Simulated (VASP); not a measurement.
Input:

```
Ge63P
1.0
   11.56740     0.00000     0.00000
    0.00000    11.56740     0.00000
    0.00000     0.00000    11.56740
Ge P
63 1
Direct
  0.50000   0.00000   0.00000
  0.62500   0.12500   0.12500
  0.75000   0.25000   0.00000
  0.87500   0.37500   0.12500
  0.75000   0.00000   0.25000
  0.87500   0.12500   0.37500
  0.00000   0.00000   0.00000
  0.12500   0.12500   0.12500
  0.25000   0.25000   0.00000
  0.37500   0.37500   0.12500
  0.50000   0.50000   0.00000
  0.62500   0.62500   0.12500
  0.75000   0.75000   0.00000
  0.87500   0.87500   0.12500
  0.25000   0.00000   0.25000
  0.37500   0.12500   0.37500
  0.50000   0.25000   0.25000
  0.62074   0.37182   0.37628
  0.75000   0.50000   0.25000
  0.87500   0.62500   0.37500
  0.50000   0.00000   0.50000
  0.62500   0.12500   0.62500
  0.75000   0.25000   0.50000
  0.87500   0.37500   0.62500
  0.75000   0.00000   0.75000
  0.87500   0.12500   0.87500
  0.00000   0.50000   0.00000
  0.12500   0.62500   0.12500
  0.25000   0.75000   0.00000
  0.37500   0.87500   0.12500
  0.00000   0.25000   0.25000
  0.12500   0.37500   0.37500
  0.25000   0.50000   0.25000
  0.37089   0.62233   0.37290
  0.50000   0.75000   0.25000
  0.62500   0.87500   0.37500
  0.00000   0.00000   0.50000
  0.12500   0.12500   0.62500
  0.25000   0.25000   0.50000
  0.37813   0.37067   0.62168
  0.62752   0.62237   0.62449
  0.75000   0.75000   0.50000
  0.87500   0.87500   0.62500
  0.25000   0.00000   0.75000
  0.37500   0.12500   0.87500
  0.50000   0.25000   0.75000
  0.62500   0.37500   0.87500
  0.75000   0.50000   0.75000
  0.87500   0.62500   0.87500
  0.00000   0.75000   0.25000
  0.12500   0.87500   0.37500
  0.00000   0.50000   0.50000
  0.12500   0.62500   0.62500
  0.25000   0.75000   0.50000
  0.37500   0.87500   0.62500
  0.00000   0.25000   0.75000
  0.12500   0.37500   0.87500
  0.25000   0.50000   0.75000
  0.37500   0.62500   0.87500
  0.50000   0.75000   0.75000
  0.62500   0.87500   0.87500
  0.00000   0.75000   0.75000
  0.12500   0.87500   0.87500
  0.49815   0.50035   0.49659
```
Cell charge -1.

The numbers are results of PBE GGA, VASP's PBE PAW potentials (set 64) (plane waves; VASP), not measurements. Settings: PREC = Normal, LREAL = Auto, ISYM = 0, NELECT = 258.0, EDIFF = 1E-5, 400 eV cut-off, 1×1×1 Γ-centred mesh, Gaussian smearing of 0.050 eV, potentials Ge P.

The cell is charged, with a uniform compensating background. The supercell is sampled at Γ alone, which is coarse: total energies, pressure and levels can be off, energies of defects by several tenths of an eV.

Task: The ions are relaxed. Predict the relaxed structure.

Result: 
```
Ge63P
1.0
   11.56740     0.00000     0.00000
    0.00000    11.56740     0.00000
    0.00000     0.00000    11.56740
Ge P
63 1
Cartesian
  5.78509   0.01376  11.56585
  7.22555   1.43533   1.45300
  8.68125   2.90883   0.00756
 10.10278   4.32262   1.46091
  8.67809   0.02391   2.89178
 10.10514   1.43883   4.33912
  0.00143   0.02073   0.00163
  1.44299   1.42746   1.44350
  2.88851   2.90742  11.56148
  4.33398   4.31570   1.43454
  5.78551   5.80686   0.00069
  7.22896   7.21021   1.44304
  8.67586   8.69373  11.56678
 10.12095  10.10522   1.44278
  2.88945   0.01258   2.88925
  4.33147   1.41528   4.33172
  5.76946   2.91249   2.89930
  7.20233   4.33151   4.35389
  8.66223   5.80801   2.90740
 10.12140   7.20923   4.33278
  5.78555   0.01669   5.78597
  7.23195   1.41727   7.23112
  8.66487   2.91792   5.79664
 10.12492   4.31597   7.22754
  8.68115   0.01359   8.68070
 10.12070   1.42781  10.12055
 11.56703   5.79470  11.56561
  1.45270   7.21295   1.45085
  2.89537   8.69332   0.00252
  4.33292  10.08944   1.45536
 11.56141   2.90711   2.88989
  1.43498   4.31475   4.33547
  2.89687   5.78513   2.89813
  4.34625   7.18980   4.34971
  5.78818   8.68135   2.90477
  7.22858  10.10489   4.33368
 11.56724   0.01580   5.78447
  1.45540   1.43630   7.22492
  2.90219   2.91404   5.77096
  4.35998   4.33151   7.20203
  7.20884   7.18513   7.20154
  8.66610   8.68063   5.77866
 10.10697  10.08836   7.23196
  2.89243   0.02340   8.67852
  4.33874   1.43846  10.10640
  5.79901   2.91642   8.66666
  7.22870   4.31742  10.12501
  8.66576   5.78866   8.66376
 10.10557   7.21354  10.10664
  0.00447   8.69357   2.89336
  1.45550  10.08973   4.33290
  0.00092   5.80598   5.78593
  1.44242   7.20823   7.23122
  2.90211   8.68224   5.79197
  4.33489  10.10404   7.22967
  0.00746   2.90813   8.68010
  1.46164   4.32235  10.10069
  2.91064   5.80632   8.66100
  4.33527   7.20968  10.11838
  5.78367   8.67666   8.66087
  7.23197  10.08686  10.10418
 11.56666   8.69318   8.67732
  1.44292  10.10520  10.12143
  5.78062   5.79872   5.77751
```
Cell charge -1.

Task: How much energy does the relaxation gain?

Result: The energy (σ→0) changes by -3.3 meV/atom, in 12 ionic steps.

The cell is a supercell with a defect, built from Ge (diamond): P_Ge, charge -1. Phosphorus is a shallow donor in germanium, so at this charge the extra electrons fill conduction-band-like states of the cell, not a deep level of the defect, and the small distortions can depend on the cell size and k-mesh. The starting positions of the four Ge neighbours and of P were displaced from their lattice sites, and the energy gain counts from there. The run is not spin-polarised, so no state with unpaired spins was tried.
